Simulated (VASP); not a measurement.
# LaMg (Fm-3m) in VASP: notebook

The runs below take LaMg through relaxation of cell and atoms, with r2SCAN.

Everything below comes from runs of VASP 6.6.1. Logs are shortened: lines on timing, memory, paths and dates and some standing lists are left out, and cuts for length are marked.

## Step 1: The cell of the first run

It takes space group Fm-3m (No. 225, cubic). Conventional cell: a = 6.450 Å, b = 6.450 Å, c = 6.450 Å, α = 90.00°, β = 90.00°, γ = 90.00°. La (site symmetry m-3m) has 6 Mg at 3.23 Å within 4.2 Å. Within 4.2 Å of Mg (site symmetry m-3m) lie 6 La at 3.23 Å.

## Step 2: Relaxation of cell and atoms, r2SCAN

Contents of POSCAR:

```
LaMg
1.0
    0.0000000000      3.2250000000      3.2250000000
    3.2250000000      0.0000000000      3.2250000000
    3.2250000000      3.2250000000      0.0000000000
La Mg
1 1
Direct
    0.0000000000      0.0000000000      0.0000000000
    0.5000000000      0.5000000000      0.5000000000
```

Contents of INCAR.step1:

```
SYSTEM = LaMg
  PREC = Accurate
  ENCUT = 600
  ISMEAR = -1
  SIGMA = 0.05
  LREAL = .FALSE.
  LASPH = .TRUE.
  NELM = 100
  GGA = PE
  ALGO = Normal
  EDIFF = 1E-4
  LWAVE = .TRUE.
  LCHARG = .FALSE.
```

Contents of INCAR.step2:

```
SYSTEM = LaMg
  PREC = Accurate
  ENCUT = 600
  EDIFF = 1E-7
  ISMEAR = -1
  SIGMA = 0.05
  LREAL = .FALSE.
  LASPH = .TRUE.
  NELM = 100
  ALGO = Normal
  ISIF = 3
  LWAVE = .FALSE.
  LCHARG = .FALSE.
  METAGGA = R2SCAN
  LMIXTAU = .TRUE.
  IBRION = 2
  NSW = 80
  EDIFFG = -0.03
  ISTART = 1
```

Contents of KPOINTS:

```
regular mesh
0
G
  6 6 6
  0 0 0
```

Potentials or basis: VASP PAW PBE potentials, release 64 (La, Mg).

Launch:

```
$ cat potpaw_PBE.64/La/POTCAR potpaw_PBE.64/Mg/POTCAR > POTCAR
$ cp INCAR.step1 INCAR
$ mpirun -np 1 vasp_std > vasp.out
$ cp INCAR.step2 INCAR
$ mpirun -np 1 vasp_std > vasp.out
```

OUTCAR:

```text
SYSTEM = LaMg
   PREC = Accurate
   ENCUT = 600
   EDIFF = 1E-7
   ISMEAR = -1
   LREAL = .FALSE.
   LASPH = .TRUE.
   NELM = 100
   ISIF = 3
   METAGGA = R2SCAN
   IBRION = 2
   NSW = 80
   EDIFFG = -0.03
   ISTART = 1

 ion  position               nearest neighbor table
   1  0.000  0.000  0.000-   2 3.23   2 3.23   2 3.23   2 3.23   2 3.23   2 3.23
   2  0.500  0.500  0.500-   1 3.23   1 3.23   1 3.23   1 3.23   1 3.23   1 3.23

  LATTYP: Found a face centered cubic cell.
 ALAT       =     6.4500000000

  Lattice vectors:

 A1 = (   0.0000000000,   3.2250000000,   3.2250000000)
 A2 = (   3.2250000000,   0.0000000000,   3.2250000000)
 A3 = (   3.2250000000,   3.2250000000,   0.0000000000)

Analysis of symmetry for initial positions (statically):
=====================================================================
 Subroutine PRICEL returns:
 Original cell was already a primitive cell.

 Routine SETGRP: Setting up the symmetry group for a
 face centered cubic supercell.

 Subroutine GETGRP returns: Found 48 space group operations
 (whereof 48 operations were pure point group operations)
 out of a pool of 48 trial point group operations.

The static configuration has the point symmetry O_h .

Analysis of symmetry for dynamics (positions and initial velocities):
=====================================================================
 Subroutine PRICEL returns:
 Original cell was already a primitive cell.

 Routine SETGRP: Setting up the symmetry group for a
 face centered cubic supercell.

 Subroutine GETGRP returns: Found 48 space group operations
 (whereof 48 operations were pure point group operations)
 out of a pool of 48 trial point group operations.

The dynamic configuration has the point symmetry O_h .

 Subroutine INISYM returns: Found 48 space group operations
 (whereof 48 operations are pure point group operations),
 and found     1 'primitive' translations

----------------------------------------------------------------------------------------

                                     Primitive cell

  volume of cell :      67.0840

[... 352 lines left out ...]
  external PRESSURE =      32.8684011 kB  Pullay stress =       0.0000000 kB

 VOLUME and BASIS-vectors are now :
 -----------------------------------------------------------------------------
  energy-cutoff  :      600.00
  volume of cell :       67.08
      direct lattice vectors                 reciprocal lattice vectors
     0.000000000  3.225000000  3.225000000    -0.155038760  0.155038760  0.155038760
     3.225000000  0.000000000  3.225000000     0.155038760 -0.155038760  0.155038760
     3.225000000  3.225000000  0.000000000     0.155038760  0.155038760 -0.155038760

 POSITION                                       TOTAL-FORCE (eV/Angst)
 -----------------------------------------------------------------------------------
      0.00000      0.00000      0.00000         0.000000      0.000000     -0.000000
      3.22500      3.22500      3.22500        -0.000000     -0.000000      0.000000
 -----------------------------------------------------------------------------------
    total drift:                                0.000000     -0.000000     -0.000000

  FREE ENERGIE OF THE ION-ELECTRON SYSTEM (eV)
  ---------------------------------------------------
  free  energy   TOTEN  =       -33.1081849344 eV

  energy  without entropy=      -33.0784142392  energy(sigma->0) =      -33.09329959

--------------------------------------- Ionic step        2  -------------------------------------------

 number of electron      13.0000000 magnetization

 Free energy of the ion-electron system (eV)
  ---------------------------------------------------
  ext. energy  EPLUGINS =         0.00000000
  ---------------------------------------------------
  free energy    TOTEN  =       -33.17232538 eV

  energy without entropy =      -33.14570407  energy(sigma->0) =      -33.15901472

 E-fermi :   4.1215     XC(G=0):  -8.9625

 val. band max:        4.1181127792   @ k =   0.5000   0.1667   0.0000
 cond. band min:       4.2101150188   @ k =   0.3333   0.1667   0.0000
 fundamental gap:      0.0920022395
 Fermi energy:         4.1215073974

 k-point     1 :       0.0000    0.0000    0.0000
  band No.  band energies     occupation
      1     -30.3929      2.00000
      2     -13.5155      2.00000
      3     -13.5155      2.00000
      4     -13.5155      2.00000
      5      -0.4666      2.00000
      6       5.1600      0.00000
      7       5.1600      0.00000
      8       5.1600      0.00000
      9       5.5533      0.00000
     10       5.5533      0.00000
[... 183 lines left out ...]
 k-point    16 :      -0.3333    0.5000    0.1667
  band No.  band energies     occupation
      1     -30.3775      2.00000
      2     -13.6585      2.00000
      3     -13.6079      2.00000
      4     -13.5851      2.00000
      5       1.7072      2.00000
      6       3.6856      1.99967
      7       3.9116      1.97040
      8       4.6332      0.00007
      9       5.6146      0.00000
     10       5.7640      0.00000

------------------------ aborting loop because EDIFF is reached ----------------------------------------

  FORCE on cell =-STRESS in cart. coord.  units (eV):
  Direction    XX          YY          ZZ          XY          YZ          ZX
  --------------------------------------------------------------------------------------
  -------------------------------------------------------------------------------------
  Total       -0.0317044     -0.0317044     -0.0317044     -0.0000000     -0.0000000      0.0000000
  in kB       -0.6865356     -0.6865356     -0.6865356     -0.0000000     -0.0000000      0.0000000
  external PRESSURE =      -0.6865356 kB  Pullay stress =       0.0000000 kB

 VOLUME and BASIS-vectors are now :
 -----------------------------------------------------------------------------
  energy-cutoff  :      600.00
  volume of cell :       73.99
      direct lattice vectors                 reciprocal lattice vectors
     0.000000000  3.332057738  3.332057738    -0.150057424  0.150057424  0.150057424
     3.332057738  0.000000000  3.332057738     0.150057424 -0.150057424  0.150057424
     3.332057738  3.332057738 -0.000000000     0.150057424  0.150057424 -0.150057424

 POSITION                                       TOTAL-FORCE (eV/Angst)
 -----------------------------------------------------------------------------------
      0.00000      3.33206      3.33206         0.000000      0.000000     -0.000000
      3.33206      3.33206      3.33206        -0.000000      0.000000      0.000000
 -----------------------------------------------------------------------------------
    total drift:                               -0.000000      0.000000      0.000000

  FREE ENERGIE OF THE ION-ELECTRON SYSTEM (eV)
  ---------------------------------------------------
  free  energy   TOTEN  =       -33.1723253775 eV

  energy  without entropy=      -33.1457040705  energy(sigma->0) =      -33.15901472

 reached required accuracy - stopping structural energy minimisation
```

OUTCAR.step1:

```text
SYSTEM = LaMg
   PREC = Accurate
   ENCUT = 600
   ISMEAR = -1
   LREAL = .FALSE.
   LASPH = .TRUE.
[... 417 lines left out ...]
      0.00000      0.00000      0.00000        -0.000000      0.000000      0.000000
      3.22500      3.22500      3.22500         0.000000      0.000000     -0.000000
 -----------------------------------------------------------------------------------
    total drift:                               -0.000000      0.000000      0.000000

  FREE ENERGIE OF THE ION-ELECTRON SYSTEM (eV)
  ---------------------------------------------------
  free  energy   TOTEN  =        -5.6386992424 eV

  energy  without entropy=       -5.5981951470  energy(sigma->0) =       -5.61844719
```

Run time: 95 s. Hardware: 1 thread of Intel Xeon 6975P-C (Granite Rapids), shared host; peak memory 0.24 GiB.

Results:

```yaml
Free_energy: -33.1723 eV
Relaxed_volume: 36.99 Å³/atom
Relaxed_cell: a = 4.712 Å, b = 4.712 Å, c = 4.712 Å, α = 60.00°, β = 60.00°, γ = 60.00°
Space_group_after_relaxing_to_0.05_Å: Fm-3m (No. 225)
Energy_gained_by_relaxing: 32.1 meV/atom
Ionic_steps: 2
Pressure_after_relaxing: -0.1 GPa
```

Step by step:
```
step  energy change (eV)  largest force (eV/Å)  pressure (GPa)  volume (Å³)
   1              0.0000                0.0000            3.29        67.08
   2             -0.0641                0.0000           -0.07        73.99
```

Final structure:
```xyz
2
Lattice="0.0000 3.3321 3.3321 3.3321 0.0000 3.3321 3.3321 3.3321 0.0000" Properties=species:S:1:pos:R:3 pbc="T T T"
La    0.0000    3.3321    3.3321
Mg    3.3321    3.3321    3.3321
```

Levels at points of the mesh, in eV from the Fermi level:
| k point | band 3 | band 4 | band 5 | band 6 | band 7 | band 8 | band 9 | band 10 |
| --- | --- | --- | --- | --- | --- | --- | --- | --- |
| (0.00, 0.00, 0.00) | -17.64 | -17.64 | -4.59 | 1.04 | 1.04 | 1.04 | 1.43 | 1.43 |
| (0.50, 0.00, 0.00) | -17.66 | -17.66 | -1.97 | -1.74 | 0.19 | 0.19 | 1.44 | 1.61 |
| (0.50, 0.50, 0.00) | -17.70 | -17.70 | -2.77 | -0.50 | -0.04 | 1.37 | 1.37 | 1.68 |

Caveat: the PAW data sets were made with another functional, which shifts forces and pressure a little; spin-orbit coupling is left out, which moves the levels of the heavy elements.

## Step 3: Relaxation of cell and atoms, r2SCAN, target pressure 10 GPa, at which the enthalpy is minimised

POSCAR is that of step 2.

Contents of INCAR.step1:

```
ALGO = Normal
EDIFF = 1E-4
ENCUT = 600
GGA = PE
ISMEAR = -1
LASPH = True
LCHARG = False
LREAL = False
LWAVE = True
NELM = 60
PREC = Accurate
SIGMA = 0.05
```

Contents of INCAR.step2:

```
ALGO = Normal
EDIFF = 1E-7
EDIFFG = -0.03
ENCUT = 600
IBRION = 2
ISIF = 3
ISMEAR = -1
ISTART = 1
LASPH = True
LCHARG = False
LMIXTAU = True
LREAL = False
LWAVE = False
METAGGA = R2SCAN
NELM = 60
NSW = 80
PREC = Accurate
PSTRESS = 100.0
SIGMA = 0.05
```

Contents of KPOINTS:

```
k-points
0
Gamma
  6 6 6
```

Potentials or basis: VASP PAW PBE potentials, release 64 (La, Mg).

Launch:

```
$ cat potpaw_PBE.64/La/POTCAR potpaw_PBE.64/Mg/POTCAR > POTCAR
$ cp INCAR.step1 INCAR
$ mpirun -np 1 vasp_std > vasp.out
$ cp INCAR.step2 INCAR
$ mpirun -np 1 vasp_std > vasp.out
```

It took 4.7 min on 1 thread of Intel Xeon 6975P-C (Granite Rapids), shared host; peak memory 0.25 GiB.

Results (log left out):

| Quantity | Value |
| --- | --- |
| Free energy | -32.7485 eV |
| Relaxed volume | 29.06 Å³/atom |
| Relaxed cell | a = 4.348 Å, b = 4.348 Å, c = 4.348 Å, α = 60.00°, β = 60.00°, γ = 60.00° |
| Space group after relaxing (to 0.05 Å) | Fm-3m (No. 225) |
| Energy change on relaxing (the enthalpy is what falls) | +179.8 meV/atom |
| Ionic steps | 3 |
| Pressure after relaxing | 10.0 GPa |

The path:
```csv
step,energy change (eV),largest force (eV/Å),pressure (GPa),volume (Å³)
1,0.0000,0.0000,3.29,67.08
2,0.6383,0.0000,13.85,54.34
3,0.3597,0.0000,10.01,58.12
```

Final structure:
```
La Mg
1.0
     0.00000    3.07441    3.07441
     3.07441    0.00000    3.07441
     3.07441    3.07441    0.00000
La Mg
1 1
Direct
  0.00000 0.00000 0.00000
  0.50000 0.50000 0.50000
```

Levels at points of the mesh, in eV from the Fermi level:
```tsv
k point	band 4	band 5	band 6	band 7	band 8	band 9
(0.00, 0.00, 0.00)	-16.93	-4.92	1.04	1.04	1.04	2.01
(0.50, 0.00, 0.00)	-16.99	-2.29	-1.14	0.16	0.16	1.93
(0.50, 0.50, 0.00)	-17.09	-3.04	-0.97	0.49	1.95	1.95
```

Caveat: the cell is relaxed towards a set pressure, so the enthalpy falls and the energy may rise; the PAW data sets were made with another functional, which shifts forces and pressure a little; spin-orbit coupling is left out, which moves the levels of the heavy elements.
